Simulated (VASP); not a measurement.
Level of theory: PBE GGA, VASP's PBE PAW potentials (set 64) (plane waves; VASP 6.6.1).

The input files of a VASP run:

### INCAR
```
ISMEAR=0   ! Gaussian
ISIF=2
GGA=PE   ! PBE
SIGMA=0.05   ! width (eV)
ENCUT=400   ! plane-wave cut-off (eV)
NELM=100
LMAXMIX=4
LORBIT=10
MAGMOM=64*0.0156
NUPDOWN=1
NSW=60   ! most ionic steps
EDIFFG=-0.03   ! ionic stop
LASPH=T   ! aspherical one-centre terms
LCHARG=F
IBRION=2
SYSTEM=Ga31As32C
PREC=Normal
NELMIN=4
ISPIN=2
ISYM=0
EDIFF=1E-5
ALGO=Fast
LREAL=Auto   ! projection in real space or not
LWAVE=T
```

**POSCAR**
```
Ga31As32C
1
   11.5222104212    -0.0000000000    -0.0000000000
   -0.0000000000    11.5222104212     0.0000000000
    0.0000000000     0.0000000000    11.5222104212
Ga As C
31 32 1
Direct
  0.5000000000   0.0000000000   0.0000000000
  0.7500000000   0.2500000000   0.0000000000
  0.7500000000   0.0000000000   0.2500000000
  0.0000000000   0.0000000000   0.0000000000
  0.2500000000   0.2500000000   0.0000000000
  0.5000000000   0.5000000000   0.0000000000
  0.7500000000   0.7500000000   0.0000000000
  0.2500000000   0.0000000000   0.2500000000
  0.5000000000   0.2500000000   0.2500000000
  0.7500000000   0.5000000000   0.2500000000
  0.5000000000   0.0000000000   0.5000000000
  0.7500000000   0.2500000000   0.5000000000
  0.7500000000   0.0000000000   0.7500000000
  0.0000000000   0.5000000000   0.0000000000
  0.2500000000   0.7500000000   0.0000000000
  0.0000000000   0.2500000000   0.2500000000
  0.2500000000   0.5000000000   0.2500000000
  0.5000000000   0.7500000000   0.2500000000
  0.0000000000   0.0000000000   0.5000000000
  0.2500000000   0.2500000000   0.5000000000
  0.7500000000   0.7500000000   0.5000000000
  0.2500000000   0.0000000000   0.7500000000
  0.5000000000   0.2500000000   0.7500000000
  0.7500000000   0.5000000000   0.7500000000
  0.0000000000   0.7500000000   0.2500000000
  0.0000000000   0.5000000000   0.5000000000
  0.2500000000   0.7500000000   0.5000000000
  0.0000000000   0.2500000000   0.7500000000
  0.2500000000   0.5000000000   0.7500000000
  0.5000000000   0.7500000000   0.7500000000
  0.0000000000   0.7500000000   0.7500000000
  0.6250000000   0.1250000000   0.1250000000
  0.8750000000   0.3750000000   0.1250000000
  0.8750000000   0.1250000000   0.3750000000
  0.1250000000   0.1250000000   0.1250000000
  0.3750000000   0.3750000000   0.1250000000
  0.6250000000   0.6250000000   0.1250000000
  0.8750000000   0.8750000000   0.1250000000
  0.3750000000   0.1250000000   0.3750000000
  0.6207370000   0.3718100000   0.3762860000
  0.8750000000   0.6250000000   0.3750000000
  0.6250000000   0.1250000000   0.6250000000
  0.8750000000   0.3750000000   0.6250000000
  0.8750000000   0.1250000000   0.8750000000
  0.1250000000   0.6250000000   0.1250000000
  0.3750000000   0.8750000000   0.1250000000
  0.1250000000   0.3750000000   0.3750000000
  0.3708880000   0.6223310000   0.3729020000
  0.6250000000   0.8750000000   0.3750000000
  0.1250000000   0.1250000000   0.6250000000
  0.3781380000   0.3706690000   0.6216780000
  0.6275280000   0.6223620000   0.6244890000
  0.8750000000   0.8750000000   0.6250000000
  0.3750000000   0.1250000000   0.8750000000
  0.6250000000   0.3750000000   0.8750000000
  0.8750000000   0.6250000000   0.8750000000
  0.1250000000   0.8750000000   0.3750000000
  0.1250000000   0.6250000000   0.6250000000
  0.3750000000   0.8750000000   0.6250000000
  0.1250000000   0.3750000000   0.8750000000
  0.3750000000   0.6250000000   0.8750000000
  0.6250000000   0.8750000000   0.8750000000
  0.1250000000   0.8750000000   0.8750000000
  0.4981490000   0.5003530000   0.4965860000
```

**KPOINTS**
```
Automatic mesh
0
gamma
 1 1 1
0 0 0
```

POTCAR, in this order: Ga As C (PBE.64 set). Program: vasp_gam.

The resulting files:

**OSZICAR**
```
...
   2 F= -.26081020E+03 E0= -.26079123E+03  d E =-.459629E+00  mag=     1.0000
       N       E                     dE             d eps       ncg     rms          rms(c)
DAV:   1    -0.260878154666E+03   -0.67963E-01   -0.50655E+01   644   0.121E+01    0.309E+00
RMM:   2    -0.261204340772E+03   -0.32619E+00   -0.38596E+00   644   0.315E+00    0.822E-01
RMM:   3    -0.261260616537E+03   -0.56276E-01   -0.60250E-01   696   0.128E+00    0.869E-01
RMM:   4    -0.261259666865E+03    0.94967E-03   -0.68698E-02   668   0.465E-01    0.492E-01
RMM:   5    -0.261259266372E+03    0.40049E-03   -0.19452E-02   647   0.236E-01    0.103E-01
RMM:   6    -0.261259271969E+03   -0.55967E-05   -0.46758E-03   685   0.117E-01    0.661E-02
RMM:   7    -0.261259361860E+03   -0.89891E-04   -0.13808E-03   705   0.549E-02    0.318E-02
RMM:   8    -0.261259387346E+03   -0.25486E-04   -0.25009E-04   685   0.232E-02    0.228E-02
RMM:   9    -0.261259397143E+03   -0.97971E-05   -0.82347E-05   567   0.146E-02
   3 F= -.26125940E+03 E0= -.26124070E+03  d E =-.908829E+00  mag=     1.0000
       N       E                     dE             d eps       ncg     rms          rms(c)
DAV:   1    -0.261420256544E+03   -0.16087E+00   -0.15514E+01   662   0.695E+00    0.143E+00
RMM:   2    -0.261523575497E+03   -0.10332E+00   -0.12165E+00   644   0.182E+00    0.526E-01
RMM:   3    -0.261543209045E+03   -0.19634E-01   -0.21931E-01   700   0.739E-01    0.346E-01
RMM:   4    -0.261543113192E+03    0.95853E-04   -0.23612E-02   671   0.271E-01    0.178E-01
RMM:   5    -0.261542999694E+03    0.11350E-03   -0.51214E-03   650   0.128E-01    0.516E-02
RMM:   6    -0.261543082359E+03   -0.82665E-04   -0.14672E-03   708   0.621E-02    0.345E-02
RMM:   7    -0.261543103118E+03   -0.20759E-04   -0.21692E-04   668   0.234E-02    0.193E-02
RMM:   8    -0.261543106862E+03   -0.37443E-05   -0.33933E-05   438   0.107E-02
   4 F= -.26154311E+03 E0= -.26152544E+03  d E =-.283710E+00  mag=     1.0000
       N       E                     dE             d eps       ncg     rms          rms(c)
DAV:   1    -0.261549733083E+03   -0.66300E-02   -0.35272E+00   696   0.331E+00    0.607E-01
RMM:   2    -0.261574358039E+03   -0.24625E-01   -0.28245E-01   644   0.881E-01    0.262E-01
RMM:   3    -0.261578313756E+03   -0.39557E-02   -0.47965E-02   693   0.357E-01    0.156E-01
RMM:   4    -0.261578269126E+03    0.44630E-04   -0.57221E-03   660   0.135E-01    0.640E-02
RMM:   5    -0.261578309455E+03   -0.40329E-04   -0.12845E-03   680   0.596E-02    0.337E-02
RMM:   6    -0.261578324673E+03   -0.15218E-04   -0.30718E-04   651   0.291E-02    0.126E-02
RMM:   7    -0.261578329156E+03   -0.44836E-05   -0.47570E-05   471   0.113E-02
   5 F= -.26157833E+03 E0= -.26156135E+03  d E =-.318932E+00  mag=     1.0000
       N       E                     dE             d eps       ncg     rms          rms(c)
DAV:   1    -0.261640908202E+03   -0.62584E-01   -0.21448E+00   684   0.279E+00    0.532E-01
RMM:   2    -0.261651194899E+03   -0.10287E-01   -0.13788E-01   644   0.685E-01    0.187E-01
RMM:   3    -0.261653378403E+03   -0.21835E-02   -0.24262E-02   698   0.280E-01    0.119E-01
RMM:   4    -0.261653320146E+03    0.58257E-04   -0.29240E-03   652   0.106E-01    0.493E-02
RMM:   5    -0.261653396643E+03   -0.76497E-04   -0.83184E-04   660   0.535E-02    0.217E-02
RMM:   6    -0.261653392353E+03    0.42899E-05   -0.18093E-04   674   0.241E-02    0.152E-02
RMM:   7    -0.261653394983E+03   -0.26301E-05   -0.70542E-05   575   0.130E-02
   6 F= -.26165339E+03 E0= -.26163529E+03  d E =-.750658E-01  mag=     1.0000
       N       E                     dE             d eps       ncg     rms          rms(c)
DAV:   1    -0.261658232298E+03   -0.48399E-02   -0.13860E+00   693   0.224E+00    0.428E-01
RMM:   2    -0.261664962497E+03   -0.67302E-02   -0.89140E-02   644   0.552E-01    0.152E-01
RMM:   3    -0.261666363319E+03   -0.14008E-02   -0.15541E-02   695   0.225E-01    0.948E-02
RMM:   4    -0.261666336739E+03    0.26580E-04   -0.19011E-03   651   0.857E-02    0.382E-02
RMM:   5    -0.261666387132E+03   -0.50393E-04   -0.52504E-04   661   0.426E-02    0.174E-02
RMM:   6    -0.261666386442E+03    0.68975E-06   -0.11878E-04   642   0.192E-02    0.122E-02
RMM:   7    -0.261666388516E+03   -0.20739E-05   -0.41777E-05   501   0.102E-02
   7 F= -.26166639E+03 E0= -.26164762E+03  d E =-.880594E-01  mag=     1.0000
       N       E                     dE             d eps       ncg     rms          rms(c)
DAV:   1    -0.261666783998E+03   -0.39756E-03   -0.46144E-02   712   0.410E-01    0.781E-02
RMM:   2    -0.261667003628E+03   -0.21963E-03   -0.30252E-03   644   0.101E-01    0.279E-02
RMM:   3    -0.261667050066E+03   -0.46438E-04   -0.52685E-04   695   0.413E-02    0.175E-02
RMM:   4    -0.261667048440E+03    0.16265E-05   -0.61532E-05   559   0.155E-02
   8 F= -.26166705E+03 E0= -.26164838E+03  d E =-.887193E-01  mag=     1.0000
       N       E                     dE             d eps       ncg     rms          rms(c)
DAV:   1    -0.261678725414E+03   -0.11675E-01   -0.14420E+00   644   0.235E+00    0.403E-01
RMM:   2    -0.261686404687E+03   -0.76793E-02   -0.88193E-02   644   0.551E-01    0.119E-01
RMM:   3    -0.261687787340E+03   -0.13827E-02   -0.14071E-02   675   0.224E-01    0.794E-02
RMM:   4    -0.261687845219E+03   -0.57879E-04   -0.19067E-03   656   0.869E-02    0.381E-02
RMM:   5    -0.261687875992E+03   -0.30772E-04   -0.45160E-04   673   0.411E-02    0.145E-02
RMM:   6    -0.261687884225E+03   -0.82338E-05   -0.10425E-04   570   0.185E-02    0.903E-03
RMM:   7    -0.261687885723E+03   -0.14972E-05   -0.18358E-05   414   0.824E-03
   9 F= -.26168789E+03 E0= -.26166876E+03  d E =-.208373E-01  mag=     1.0000
       N       E                     dE             d eps       ncg     rms          rms(c)
DAV:   1    -0.261688421957E+03   -0.53773E-03   -0.95959E-02   736   0.606E-01    0.104E-01
RMM:   2    -0.261688937314E+03   -0.51536E-03   -0.58990E-03   644   0.143E-01    0.307E-02
RMM:   3    -0.261689031678E+03   -0.94364E-04   -0.95067E-04   672   0.583E-02    0.203E-02
RMM:   4    -0.261689036861E+03   -0.51835E-05   -0.13352E-04   655   0.228E-02    0.979E-03
RMM:   5    -0.261689038905E+03   -0.20439E-05   -0.29333E-05   439   0.107E-02
  10 F= -.26168904E+03 E0= -.26166985E+03  d E =-.219905E-01  mag=     1.0000
       N       E                     dE             d eps       ncg     rms          rms(c)
DAV:   1    -0.261693260292E+03   -0.42234E-02   -0.30724E-01   648   0.108E+00    0.179E-01
RMM:   2    -0.261694816683E+03   -0.15564E-02   -0.18678E-02   644   0.258E-01    0.636E-02
RMM:   3    -0.261695111179E+03   -0.29450E-03   -0.31514E-03   687   0.106E-01    0.415E-02
RMM:   4    -0.261695112802E+03   -0.16231E-05   -0.40983E-04   651   0.402E-02    0.175E-02
RMM:   5    -0.261695119406E+03   -0.66037E-05   -0.99628E-05   643   0.191E-02
  11 F= -.26169512E+03 E0= -.26167588E+03  d E =-.608050E-02  mag=     1.0000
       N       E                     dE             d eps       ncg     rms          rms(c)
DAV:   1    -0.261695519762E+03   -0.40696E-03   -0.52668E-02   720   0.450E-01    0.747E-02
RMM:   2    -0.261695797550E+03   -0.27779E-03   -0.33040E-03   644   0.109E-01    0.271E-02
RMM:   3    -0.261695853272E+03   -0.55722E-04   -0.57735E-04   695   0.450E-02    0.184E-02
RMM:   4    -0.261695853602E+03   -0.32996E-06   -0.73199E-05   563   0.171E-02
  12 F= -.26169585E+03 E0= -.26167660E+03  d E =-.681470E-02  mag=     1.0000
       N       E                     dE             d eps       ncg     rms          rms(c)
DAV:   1    -0.261697312845E+03   -0.14596E-02   -0.85499E-02   680   0.566E-01    0.925E-02
RMM:   2    -0.261697670884E+03   -0.35804E-03   -0.43769E-03   644   0.125E-01    0.316E-02
RMM:   3    -0.261697744222E+03   -0.73338E-04   -0.73753E-04   678   0.510E-02    0.210E-02
RMM:   4    -0.261697749039E+03   -0.48172E-05   -0.97158E-05   631   0.195E-02
  13 F= -.26169775E+03 E0= -.26167852E+03  d E =-.189544E-02  mag=     1.0000
```

OUTCAR:
```
------------------------ aborting loop because EDIFF is reached ----------------------------------------
  FORCE on cell =-STRESS in cart. coord.  units (eV):
  Direction    XX          YY          ZZ          XY          YZ          ZX
  --------------------------------------------------------------------------------------
  Total        1.4567447      1.4440824      1.4768594     -0.0943561     -0.0485665     -0.1772390
  in kB        1.5257614      1.5124992      1.5468291     -0.0988264     -0.0508674     -0.1856362
  external PRESSURE =       1.5283632 kB  Pullay stress =       0.0000000 kB
  volume of cell :     1529.70
      direct lattice vectors                 reciprocal lattice vectors
    11.522210421  0.000000000  0.000000000     0.086788903  0.000000000  0.000000000
     0.000000000 11.522210421  0.000000000     0.000000000  0.086788903  0.000000000
     0.000000000  0.000000000 11.522210421     0.000000000  0.000000000  0.086788903
  FREE ENERGIE OF THE ION-ELECTRON SYSTEM (eV)
  ---------------------------------------------------
  free  energy   TOTEN  =      -261.6977490392 eV

  energy  without entropy=     -261.6592926926  energy(sigma->0) =     -261.67852087

 total charge

# of ion       s       p       d       tot
------------------------------------------
    1        1.107   1.056   0.112   2.275
    2        1.075   1.126   0.122   2.323
    3        1.075   1.126   0.122   2.324
    4        1.065   1.134   0.123   2.323
    5        1.075   1.125   0.122   2.323
    6        1.063   1.132   0.123   2.318
    7        1.075   1.126   0.123   2.324
    8        1.075   1.126   0.122   2.323
    9        1.079   1.096   0.117   2.293
   10        1.079   1.097   0.117   2.293
   11        1.063   1.132   0.123   2.318
   12        1.079   1.098   0.117   2.294
   13        1.075   1.127   0.123   2.324
   14        1.107   1.056   0.112   2.275
   15        1.075   1.127   0.123   2.325
   16        1.075   1.125   0.122   2.323
   17        1.079   1.097   0.117   2.293
   18        1.079   1.097   0.117   2.294
   19        1.107   1.055   0.112   2.274
   20        1.079   1.097   0.117   2.293
   21        1.079   1.097   0.117   2.294
   22        1.075   1.126   0.122   2.324
   23        1.079   1.097   0.117   2.293
   24        1.079   1.098   0.117   2.294
   25        1.075   1.126   0.123   2.324
   26        1.063   1.132   0.123   2.318
   27        1.079   1.097   0.117   2.293
   28        1.075   1.126   0.122   2.323
   29        1.079   1.097   0.117   2.294
   30        1.079   1.098   0.117   2.294
   31        1.075   1.127   0.123   2.325
   32        1.223   1.560   0.023   2.806
   33        1.223   1.560   0.023   2.806
   34        1.223   1.560   0.023   2.806
   35        1.210   1.575   0.023   2.809
   36        1.206   1.583   0.024   2.813
   37        1.206   1.583   0.024   2.813
   38        1.210   1.576   0.023   2.809
   39        1.206   1.583   0.024   2.813
   40        1.230   1.482   0.036   2.747
   41        1.206   1.583   0.024   2.813
   42        1.206   1.583   0.024   2.813
   43        1.206   1.583   0.024   2.814
   44        1.210   1.576   0.023   2.809
   45        1.223   1.561   0.023   2.806
   46        1.223   1.560   0.023   2.806
   47        1.206   1.583   0.024   2.813
   48        1.230   1.482   0.036   2.747
   49        1.206   1.583   0.024   2.814
   50        1.223   1.560   0.023   2.806
   51        1.230   1.482   0.036   2.748
   52        1.230   1.482   0.036   2.748
   53        1.223   1.560   0.023   2.806
   54        1.223   1.560   0.023   2.806
   55        1.206   1.583   0.024   2.813
   56        1.223   1.561   0.023   2.807
   57        1.223   1.560   0.023   2.806
   58        1.206   1.583   0.024   2.813
   59        1.206   1.584   0.024   2.814
   60        1.223   1.560   0.023   2.806
   61        1.206   1.584   0.024   2.814
   62        1.223   1.561   0.023   2.806
   63        1.210   1.576   0.023   2.809
   64        0.926   1.277   0.000   2.202
--------------------------------------------------
tot         73.258  85.606   4.507 163.371

 magnetization (x)

# of ion       s       p       d       tot
------------------------------------------
    1       -0.001   0.002   0.002   0.003
    2       -0.001   0.004   0.002   0.005
    3       -0.001   0.004   0.002   0.005
    4       -0.001   0.003   0.002   0.005
    5       -0.001   0.003   0.002   0.005
    6       -0.001   0.003   0.003   0.005
    7       -0.001   0.004   0.002   0.005
    8       -0.001   0.003   0.002   0.005
    9       -0.001   0.002   0.002   0.004
   10       -0.001   0.003   0.002   0.004
   11       -0.001   0.003   0.003   0.005
   12       -0.001   0.003   0.002   0.004
   13       -0.001   0.004   0.002   0.005
   14       -0.001   0.002   0.002   0.003
   15       -0.001   0.004   0.002   0.005
   16       -0.001   0.003   0.002   0.005
   17       -0.001   0.002   0.002   0.004
...
```
(Selected blocks of OUTCAR.)

File CONTCAR:
```
Ga31As32C
   1.00000000000000
    11.5222104212000005    0.0000000000000000    0.0000000000000000
     0.0000000000000000   11.5222104212000005    0.0000000000000000
     0.0000000000000000    0.0000000000000000   11.5222104212000005
  Ga              As              C
    31    32     1
Direct
     0.4999098423184546    0.9995730491604894    0.9996800945807588
     0.7501631226698990    0.2495239407210896    0.0019109164418420
     0.7500322467030506    0.0015932860887289    0.2496512433928505
     0.9999500770625225    0.9998215748035937    0.9999205515719566
     0.2497341187102763    0.2495539739853369    0.9977870841929818
     0.4999458312939831    0.4998354513822050    0.9998346642923929
     0.7501866367629015    0.7500943238242915    0.9980740855711867
     0.2495900236624189    0.9977770804239988    0.2496120273596414
     0.4988771367401387    0.2550972069547400    0.2551394142397835
     0.7444033972591683    0.5008921517435667    0.2554401082549532
     0.4999581274318797    0.9996739861502032    0.4998904735525054
     0.7442804089484986    0.2554546867257138    0.5010783375248828
     0.7502950480487492    0.9979375298196959    0.7501786559189995
     0.9998072169993328    0.4998371147199695    0.9995780470490045
     0.2497113934926817    0.7499097658729048    0.0015675084167660
     0.9978420818805077    0.2495588911582517    0.2497261044562847
     0.2551209384299014    0.4988165509356200    0.2551065157129692
     0.5008552296018338    0.7443257168434866    0.2554033654531304
     0.9997294785948605    0.9998418148092596    0.4998533429949307
     0.2553427161057964    0.2551310356689844    0.4988733409059518
     0.7444591053983873    0.7443275952566117    0.4990560092211544
     0.2497827050597688    0.0015253367676564    0.7500448917154022
     0.5010714670319990    0.2552497202427600    0.7444345278644041
     0.7444793611012182    0.4987904227989978    0.7444408523310989
     0.0018036527985849    0.7499417026586771    0.2495898507826499
     0.9998967126467394    0.4998039968669500    0.4998962027189897
     0.2554192677419759    0.7443181471634698    0.5008580914720144
     0.0019825522109336    0.2494968628394364    0.7500387083169328
     0.2555793341137014    0.5008719216404754    0.7442314410432767
     0.4990593315876873    0.7442610234786973    0.7443230763635038
     0.9981348412037112    0.7499831478465638    0.7502202348932743
     0.6235631164570921    0.1277617282007634    0.1279001296199660
     0.8717960177685661    0.3762875452636761    0.1280772187215594
     0.8715326125576995    0.1280752542951232    0.3762861775062527
     0.1250556607261397    0.1250674380438395    0.1250482211249597
     0.3746470306474654    0.3746298882062055    0.1246830885200640
     0.6252072267345964    0.6252005481002733    0.1247405787114301
     0.8748481234975065    0.8747872252201921    0.1251001275534318
     0.3746442020878974    0.1245730743068438    0.3746294047937150
     0.6073663040225546    0.3922830865996482    0.3923127072838064
     0.8751480756630162    0.6252005158268935    0.3747091461891328
     0.6253204307014009    0.1245810304759684    0.6252363202232607
     0.8751606714394711    0.3746041334546523    0.6252420240494601
     0.8749040273738409    0.1250678930362079    0.8748581039240503
     0.1279058970813346    0.6235367376615604    0.1277507808161845
     0.3761791913568429    0.8715998970903968    0.1279984533173037
     0.1247358582805404    0.3746035809986752    0.3746764866883120
     0.3923179685329795    0.6073170032172436    0.3923238521102637
     0.6251866170295083    0.8749422314777346    0.3747271553804430
     0.1280875387913807    0.1278138353916040    0.6235238633049406
     0.3924832614043181    0.3922171199669616    0.6074078744765102
     0.6075034935507764    0.6072667944310681    0.6074275701962982
     0.8718611028566128    0.8717068721150997    0.6237316763153062
     0.3763380892317248    0.1278893383457117    0.8717044653289270
     0.6252927692795747    0.3746091598163999    0.8751516417769601
     0.8717395220989000    0.6236431137976283    0.8717372546209418
     0.1279642618631601    0.8716903676545834    0.3762224625331737
     0.1247341133532779    0.6251673271094202    0.6252032680099308
     0.3747624000076844    0.8749456873771436    0.6251472627515809
     0.1282103438239224    0.3762597374587065    0.8715960188453864
     0.3747877985888251    0.6251570418393878    0.8750114414303443
     0.6237438911749804    0.8716313725131820    0.8716921976540672
     0.1251082736884741    0.8747701703473932    0.8748142345529080
     0.4999007047163675    0.4998192410073836    0.4998300230626597
```

At this cut-off the stress carries a Pulay error, which pulls relaxed volumes low. The supercell is sampled at Γ alone, which is coarse: total energies, pressure and levels can be off, energies of defects by several tenths of an eV.

The cell is a supercell with a defect, built from GaAs (zinc blende): C_Ga.
